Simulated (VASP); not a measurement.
# K2Pt (Fm-3m) in VASP: a series of runs, part 2 of 2

VASP 6.6.1. The steps go on from the part before.

### Step 3. Single point, PBEsol

This run uses another cell than the first one, of 36.05 Å³/atom.

The input, INCAR:

```
  PREC = Accurate
  ENCUT = 520
  EDIFF = 1E-6
  ISMEAR = -1
  SIGMA = 0.03
  LREAL = F
  LASPH = T
  NELM = 60
  ALGO = Normal
  ISIF = 2
  LWAVE = F
  LCHARG = F
  GGA = PS
  NBANDS = 21
```

The input, KPOINTS:

```
regular mesh
0
Gamma
  7 7 7
```

The input, POSCAR:

```
K2Pt
1.0
    0.0000000000      3.7814631400      3.7814631400
    3.7814631400      0.0000000000      3.7814631400
    3.7814631400      3.7814631400      0.0000000000
K Pt
2 1
Direct
    0.7500000000      0.7500000000      0.7500000000
    0.2500000000      0.2500000000      0.2500000000
    0.0000000000      0.0000000000      0.0000000000
```

Potentials or basis: VASP PAW PBE potentials, release 64 (K_sv, Pt).

Run with:

```console
$ cat potpaw_PBE.64/K_sv/POTCAR potpaw_PBE.64/Pt/POTCAR > POTCAR
$ mpirun -np 1 vasp_std > vasp.out
```

OUTCAR:

```text
PREC = Accurate
   ENCUT = 520
   EDIFF = 1E-6
   ISMEAR = -1
   LREAL = F
   LASPH = T
   NELM = 60
   ISIF = 2
   GGA = PS

 ion  position               nearest neighbor table
   1  0.750  0.750  0.750-   3 3.27   3 3.27   3 3.27   3 3.27   2 3.78   2 3.78   2 3.78   2 3.78
                             2 3.78   2 3.78
   2  0.250  0.250  0.250-   3 3.27   3 3.27   3 3.27   3 3.27   1 3.78   1 3.78   1 3.78   1 3.78
                             1 3.78   1 3.78
   3  0.000  0.000  0.000-   1 3.27   2 3.27   1 3.27   1 3.27   1 3.27   2 3.27   2 3.27   2 3.27

  LATTYP: Found a face centered cubic cell.
 ALAT       =     7.5629262800

  Lattice vectors:

 A1 = (   0.0000000000,   3.7814631400,   3.7814631400)
 A2 = (   3.7814631400,   0.0000000000,   3.7814631400)
 A3 = (   3.7814631400,   3.7814631400,   0.0000000000)

Analysis of symmetry for initial positions (statically):
=====================================================================
 Subroutine PRICEL returns:
 Original cell was already a primitive cell.

 Routine SETGRP: Setting up the symmetry group for a
 face centered cubic supercell.

 Subroutine GETGRP returns: Found 48 space group operations
 (whereof 48 operations were pure point group operations)
 out of a pool of 48 trial point group operations.

The static configuration has the point symmetry O_h .

Analysis of symmetry for dynamics (positions and initial velocities):
=====================================================================
 Subroutine PRICEL returns:
 Original cell was already a primitive cell.

 Routine SETGRP: Setting up the symmetry group for a
 face centered cubic supercell.

 Subroutine GETGRP returns: Found 48 space group operations
 (whereof 48 operations were pure point group operations)
 out of a pool of 48 trial point group operations.

The dynamic configuration has the point symmetry O_h .

 Subroutine INISYM returns: Found 48 space group operations
[... 109 lines left out ...]
   ISMEAR =    -1;   SIGMA  =   0.03  broadening in eV -4-tet -1-fermi 0-gaus
   EFERMI_NEDOS =   21; number of points for ismear=-14 and -15
   IALGO  =     38    algorithm
   IMIX   =      4    mixing-type and parameters
     AMIX     =   0.40;   BMIX     =  1.00
     AMIX_MAG =   1.60;   BMIX_MAG =  1.00
  volume/ion in A,a.u.               =      36.05       243.27
  Fermi-wavevector in a.u.,A,eV,Ry     =   1.043416  1.971771 14.812903  1.088718
  Thomas-Fermi vector in A             =   2.178125
   LORBIT       =      0    0 simple, 1 ext, 2 COOP (PROOUT), +10 PAW based schemes
   GGA     = PS    functional components
   LHFCALC =     F    Hartree Fock is set to
   AEXX    =    0.0000 exact exchange contribution
   IVDW    =     0    specifies the selected vdW correction
   LEPSILON=     F    determine dielectric tensor
   LRPA    =     F    only Hartree local field effects (RPA)
 non-spin polarized calculation
  energy-cutoff  :      520.00
  volume of cell :      108.15
 maximum number of plane-waves:      2927
   NGX = 19   NGY = 19   NGZ = 19

 number of electron      28.0000005 magnetization

 Free energy of the ion-electron system (eV)
  ---------------------------------------------------
  ext. energy  EPLUGINS =         0.00000000
  ---------------------------------------------------
  free energy    TOTEN  =        -8.77092905 eV

  energy without entropy =       -8.77092905  energy(sigma->0) =       -8.77092905

 E-fermi :   1.0371     XC(G=0):  -7.7565

 val. band max:        0.2561813950   @ k =   0.4286   0.4286   0.0000
 cond. band min:       1.7074500416   @ k =   0.4286   0.0000   0.0000
 fundamental gap:      1.4512686467
 Fermi energy:         1.0370917859

 k-point     1 :       0.0000    0.0000    0.0000
  band No.  band energies     occupation
      1     -29.3227      2.00000
      2     -29.2552      2.00000
      3     -12.9946      2.00000
      4     -12.9946      2.00000
      5     -12.9946      2.00000
      6     -12.7699      2.00000
[... 469 lines left out ...]
     20       6.5758      0.00000
     21       6.8887      0.00000

------------------------ aborting loop because EDIFF is reached ----------------------------------------

  FORCE on cell =-STRESS in cart. coord.  units (eV):
  Direction    XX          YY          ZZ          XY          YZ          ZX
  --------------------------------------------------------------------------------------
  -------------------------------------------------------------------------------------
  Total       -0.3453652     -0.3453652     -0.3453652      0.0000000     -0.0000000      0.0000000
  in kB       -5.1165779     -5.1165779     -5.1165779      0.0000000     -0.0000000      0.0000000
  external PRESSURE =      -5.1165779 kB  Pullay stress =       0.0000000 kB

 VOLUME and BASIS-vectors are now :
 -----------------------------------------------------------------------------
  energy-cutoff  :      520.00
  volume of cell :      108.15
      direct lattice vectors                 reciprocal lattice vectors
     0.000000000  3.781463140  3.781463140    -0.132223952  0.132223952  0.132223952
     3.781463140  0.000000000  3.781463140     0.132223952 -0.132223952  0.132223952
     3.781463140  3.781463140  0.000000000     0.132223952  0.132223952 -0.132223952

 POSITION                                       TOTAL-FORCE (eV/Angst)
 -----------------------------------------------------------------------------------
      5.67219      5.67219      5.67219         0.000000     -0.000000     -0.000000
      1.89073      1.89073      1.89073        -0.000000      0.000000     -0.000000
      0.00000      0.00000      0.00000        -0.000000      0.000000      0.000000
 -----------------------------------------------------------------------------------
    total drift:                               -0.000000     -0.000000      0.000000

  FREE ENERGIE OF THE ION-ELECTRON SYSTEM (eV)
  ---------------------------------------------------
  free  energy   TOTEN  =        -8.7709290496 eV

  energy  without entropy=       -8.7709290496  energy(sigma->0) =       -8.77092905
```

OSZICAR:

```text
N       E                     dE             d eps       ncg     rms          rms(c)
DAV:   1     0.186458417939E+03    0.18646E+03   -0.12753E+04   848   0.117E+03
DAV:   2     0.341534055776E+01   -0.18304E+03   -0.17291E+03   954   0.317E+02
DAV:   3    -0.871811994112E+01   -0.12133E+02   -0.12051E+02  1364   0.664E+01
DAV:   4    -0.938331397830E+01   -0.66519E+00   -0.66403E+00  1284   0.113E+01
DAV:   5    -0.940185963007E+01   -0.18546E-01   -0.18545E-01  1208   0.144E+00    0.542E+00
DAV:   6    -0.885881450616E+01    0.54305E+00   -0.21519E+00   945   0.578E+00    0.531E+00
DAV:   7    -0.879636266149E+01    0.62452E-01   -0.23615E-01  1452   0.235E+00    0.307E+00
DAV:   8    -0.876648731767E+01    0.29875E-01   -0.87962E-02   973   0.167E+00    0.451E-01
DAV:   9    -0.876931465634E+01   -0.28273E-02   -0.76759E-03  1221   0.413E-01    0.191E-01
DAV:  10    -0.877031460796E+01   -0.99995E-03   -0.80452E-04   930   0.150E-01    0.763E-02
DAV:  11    -0.877089884334E+01   -0.58424E-03   -0.84033E-04   994   0.120E-01    0.239E-02
DAV:  12    -0.877092418523E+01   -0.25342E-04   -0.81635E-05  1212   0.355E-02    0.117E-02
DAV:  13    -0.877092936927E+01   -0.51840E-05   -0.25548E-05   839   0.213E-02    0.511E-03
DAV:  14    -0.877092904963E+01    0.31964E-06   -0.20137E-06   966   0.591E-03
   1 F= -.87709290E+01 E0= -.87709290E+01  d E =-.994196E-11
```

stdout:

```text
POSCAR found type information on POSCAR K Pt
 POSCAR found :  2 types and       3 ions
 scaLAPACK will be used
 -----------------------------------------------------------------------------
|                                                                             |
|                                                                             |
|     You enforced a specific xc type in the INCAR file but a different       |
|     I HOPE YOU KNOW WHAT YOU ARE DOING!                                     |
|                                                                             |
 -----------------------------------------------------------------------------

 LDA part: xc-table for (Slater+PW92), standard interpolation
 POSCAR, INCAR and KPOINTS ok, starting setup
 FFT: planning ... GRIDC
 FFT: planning ... GRID_SOFT
 FFT: planning ... GRID
 WAVECAR not read
 entering main loop
```

It took 42 s on 1 thread of Intel Xeon Platinum 8259CL at 2.50GHz (Skylake/Cascade Lake), shared host; peak memory 0.25 GiB.

Results:

* Free energy: -8.7709 eV
* Pressure: -0.5 GPa
* Band gap on the k mesh: 1.45 eV (least direct gap 1.51 eV)

Caveat: the PAW data sets were made with another functional, which shifts forces and pressure a little; spin-orbit coupling is left out, which moves the levels of the heavy elements; an odd mesh through Γ misses points on the zone boundary, where band edges can lie.

### Step 4. Single point, PBEsol

This run uses another cell than the first one, of 36.05 Å³/atom.

The input, INCAR:

```
SYSTEM = K2Pt
PREC = Accurate ; ENCUT = 520
EDIFF = 1E-6 ; ISMEAR = -1
SIGMA = 0.03 ; LREAL = .FALSE.
LASPH = .TRUE. ; NELM = 100
ALGO = Normal ; ISIF = 2
LWAVE = .FALSE. ; LCHARG = .TRUE.
GGA = PS ; LELF = .TRUE.
LVHAR = .TRUE. ; NBANDS = 21
```

The input, KPOINTS:

```
regular mesh
0
G
  7 7 7
  0 0 0
```

POSCAR is that of step 3.

Run with:

```console
$ cat potpaw_PBE.64/K_sv/POTCAR potpaw_PBE.64/Pt/POTCAR > POTCAR
$ mpirun -np 1 vasp_std > vasp.out
```

Run time: 47 s. Hardware: 1 thread of Intel Xeon Platinum 8259CL at 2.50GHz (Skylake/Cascade Lake), shared host; peak memory 0.25 GiB.

Results (log left out):

```
Free energy            : -8.7709 eV
Pressure               : -0.5 GPa
Band gap on the k mesh : 1.45 eV (least direct gap 1.51 eV)
```

Levels at points of the mesh, in eV from the valence-band top:
```csv
k point,band 10,band 11,band 12,band 13,band 14,band 15,band 16,band 17,band 18,band 19
"(0.00, 0.00, 0.00)",-0.19,-0.19,-0.05,-0.05,-0.05,3.51,3.51,3.51,5.52,5.90
```

Caveat: the PAW data sets were made with another functional, which shifts forces and pressure a little; spin-orbit coupling is left out, which moves the levels of the heavy elements; an odd mesh through Γ misses points on the zone boundary, where band edges can lie.

### Step 5. Single point, PBEsol

The input, INCAR:

```
PREC     = Accurate       # precision mode
ENCUT    = 520            # plane-wave cutoff, eV
EDIFF    = 1E-6           # SCF threshold, eV
ISMEAR   = -1             # smearing method
SIGMA    = 0.03           # smearing width, eV
LREAL    = F              # projectors in reciprocal space
LASPH    = T              # aspherical terms in the spheres
NELM     = 60             # most SCF steps
ALGO     = Normal         # electronic algorithm
ISIF     = 2              # what is computed and relaxed
LWAVE    = F              # write WAVECAR
LCHARG   = F              # write CHGCAR
GGA      = PS             # functional
ISYM     = 0            
NBANDS   = 21             # bands
```

The input, KPOINTS:

```
Automatic mesh
0
Gamma
  7 7 7
  0.5 0.5 0.5
```

The input, POSCAR:

```
K2Pt
1.0
    0.0000000000      3.0013492832      3.0013492832
    3.0013492832      0.0000000000      3.0013492832
    3.0013492832      3.0013492832      0.0000000000
K Pt
2 1
Direct
    0.7500000000      0.7500000000      0.7500000000
    0.2500000000      0.2500000000      0.2500000000
    0.0000000000      0.0000000000      0.0000000000
```

Run with:

```console
$ cat potpaw_PBE.64/K_sv/POTCAR potpaw_PBE.64/Pt/POTCAR > POTCAR
$ mpirun -np 1 vasp_std > vasp.out
```

Run time: 8 min. Hardware: 1 thread of Intel Xeon Platinum 8259CL at 2.50GHz (Skylake/Cascade Lake), shared host; peak memory 0.76 GiB.

Results (log left out):

```
Free energy            : -4.4546 eV
Pressure               : 50.7 GPa
Band gap on the k mesh : 1.32 eV (least direct gap 1.81 eV)
```

Levels at points of the mesh, in eV from the valence-band top:
```csv
k point,band 11,band 12,band 13,band 14,band 15,band 16,band 17,band 18
"(0.50, 0.50, 0.50)",-2.14,-1.50,-1.50,-0.68,1.32,4.79,4.79,7.44
"(0.50, 0.00, 0.00)",-2.14,-1.50,-1.50,-0.68,1.32,4.79,4.79,7.44
"(0.00, 0.00, 0.50)",-2.14,-1.50,-1.50,-0.68,1.32,4.79,4.79,7.44
"(0.00, 0.50, 0.00)",-2.14,-1.50,-1.50,-0.68,1.32,4.79,4.79,7.44
```

Caveat: the cell stands under pressure; the PAW data sets were made with another functional, which shifts forces and pressure a little; spin-orbit coupling is left out, which moves the levels of the heavy elements; a shifted mesh leaves out Γ, where band edges can lie.

### Step 6. Overview

| cell | k mesh | gap on the mesh (eV) | pressure (GPa) |
| --- | --- | --- | --- |
| a = 4.245 Å, angles 60.0°, 3 atoms | 7 × 7 × 7 | 1.30 | 50.7 |
| a = 5.348 Å, angles 60.0°, 3 atoms | 7 × 7 × 7 | 1.45 | -0.5 |
| a = 4.245 Å, angles 60.0°, 3 atoms | 7 × 7 × 7, shifted | 1.32 | 50.7 |

Alike in all rows: task single point; level PBEsol; potentials or basis VASP PAW PBE potentials, release 64 (K_sv, Pt); no spin polarisation; cutoff (eV) 520; smearing fermi-dirac 0.03 eV.

Caveats: the PAW data sets were made with another functional, which shifts forces and pressure a little; spin-orbit coupling is left out, which moves the levels of the heavy elements; the cell stands under pressure (at least some runs); an odd mesh through Γ misses points on the zone boundary, where band edges can lie (at least some runs); a shifted mesh leaves out Γ, where band edges can lie (at least some runs).

Absolute energies hang on the potentials; compare differences alone.
